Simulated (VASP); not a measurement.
Method: PBE GGA, VASP's PBE PAW potentials (set 64) (plane waves; VASP).

VASP ran on this input.

### KPOINTS
```
Regular mesh
0
G
9 9 9
```

POSCAR:
```
InSb
1
    0.0000000000     3.3163907709     3.3163907709
    3.3163907709     0.0000000000     3.3163907709
    3.3163907709     3.3163907709     0.0000000000
In Sb
1 1
Direct
  0.0000000000   0.0000000000   0.0000000000
  0.2500000000   0.2500000000   0.2500000000
```

**INCAR**
```
! general
SYSTEM  = InSb
PREC    = Accurate
ENCUT   = 530
LREAL   = F   ! projection in real space or not
LASPH   = T

! electronic loop
EDIFF   = 1E-7   ! SCF stop (eV)
NELM    = 100
ALGO    = Normal   ! blocked Davidson
LMAXMIX = 4   ! l cut-off of mixed one-centre charges

! smearing
ISMEAR  = 1
SIGMA   = 0.1

! functional
GGA     = PE   ! PBE

! ions
IBRION  = 6   ! finite differences
NSW     = 1
ISIF    = 3   ! ions, shape and volume
POTIM   = 0.015   ! step
NFREE   = 2

! output
LWAVE   = F
LCHARG  = F
```

POTCAR, in this order: In_d Sb (PBE.64 set). Program: vasp_std.

The run wrote:

File OUTCAR:
```
 ion  position               nearest neighbor table
   1  0.000  0.000  0.000-   2 2.87   2 2.87   2 2.87   2 2.87
   2  0.250  0.250  0.250-   1 2.87   1 2.87   1 2.87   1 2.87
  LATTYP: Found a face centered cubic cell.
 ALAT       =     6.6327815418
 Subroutine PRICEL returns:
 Original cell was already a primitive cell.
 Subroutine GETGRP returns: Found 24 space group operations
The static configuration has the point symmetry T_d .
The dynamic configuration has the point symmetry T_d .
 Subroutine INISYM returns: Found 24 space group operations
 Subroutine IBZKPT returns following result:
 Found     35 irreducible k-points:

 Following reciprocal coordinates:
            Coordinates               Weight
  0.000000  0.000000  0.000000      1.000000
  0.111111  0.000000  0.000000      8.000000
  0.222222  0.000000  0.000000      8.000000
  0.333333  0.000000  0.000000      8.000000
  0.444444  0.000000  0.000000      8.000000
  0.111111  0.111111  0.000000      6.000000
  0.222222  0.111111  0.000000     24.000000
  0.333333  0.111111  0.000000     24.000000
  0.444444  0.111111  0.000000     24.000000
 -0.444444  0.111111  0.000000     24.000000
 -0.333333  0.111111  0.000000     24.000000
 -0.222222  0.111111  0.000000     24.000000
 -0.111111  0.111111  0.000000     12.000000
  0.222222  0.222222  0.000000      6.000000
  0.333333  0.222222  0.000000     24.000000
  0.444444  0.222222  0.000000     24.000000
 -0.444444  0.222222  0.000000     24.000000
 -0.333333  0.222222  0.000000     24.000000
 -0.222222  0.222222  0.000000     12.000000
  0.333333  0.333333  0.000000      6.000000
  0.444444  0.333333  0.000000     24.000000
 -0.444444  0.333333  0.000000     24.000000
 -0.333333  0.333333  0.000000     12.000000
  0.444444  0.444444  0.000000      6.000000
...
```

File OUTCAR:
```


   1 f  =    4.926256 THz    30.952582 2PiTHz  164.322225 cm-1    20.373350 meV

   2 f  =    4.926256 THz    30.952582 2PiTHz  164.322225 cm-1    20.373350 meV

   3 f  =    4.926256 THz    30.952582 2PiTHz  164.322225 cm-1    20.373350 meV

   4 f/i=    0.005751 THz     0.036136 2PiTHz    0.191841 cm-1     0.023785 meV

   5 f/i=    0.005751 THz     0.036136 2PiTHz    0.191841 cm-1     0.023785 meV

   6 f/i=    0.005751 THz     0.036136 2PiTHz    0.191841 cm-1     0.023785 meV

 ELASTIC MODULI CONTR FROM IONIC RELAXATION (kBar)
 Direction    XX          YY          ZZ          XY          YZ          ZX
 --------------------------------------------------------------------------------
 XX          -0.0000     -0.0000     -0.0000      0.0000      0.0000      0.0000
 YY          -0.0000     -0.0000     -0.0000      0.0000      0.0000     -0.0000
 ZZ          -0.0000     -0.0000     -0.0000      0.0000      0.0000      0.0000
 XY           0.0000      0.0000      0.0000   -144.3326     -0.0000     -0.0000
 YZ           0.0000      0.0000      0.0000     -0.0000   -144.3326     -0.0000
 ZX           0.0000     -0.0000      0.0000     -0.0000     -0.0000   -144.3326
 --------------------------------------------------------------------------------

 TOTAL ELASTIC MODULI (kBar)
 Direction    XX          YY          ZZ          XY          YZ          ZX
 --------------------------------------------------------------------------------
 XX         543.3478    283.4145    283.4145      0.0000      0.0000      0.0000
 YY         283.4145    543.3478    283.4145      0.0000      0.0000     -0.0000
 ZZ         283.4145    283.4145    543.3478      0.0000      0.0000      0.0000
 XY           0.0000      0.0000      0.0000    252.5614     -0.0000     -0.0000
 YZ           0.0000      0.0000      0.0000     -0.0000    252.5614     -0.0000
 ZX           0.0000     -0.0000      0.0000     -0.0000     -0.0000    252.5614
 --------------------------------------------------------------------------------
```
(Selected blocks of OUTCAR.)


The compound is InSb in the zinc blende structure. It was relaxed first, which changed the volume by +7 %.
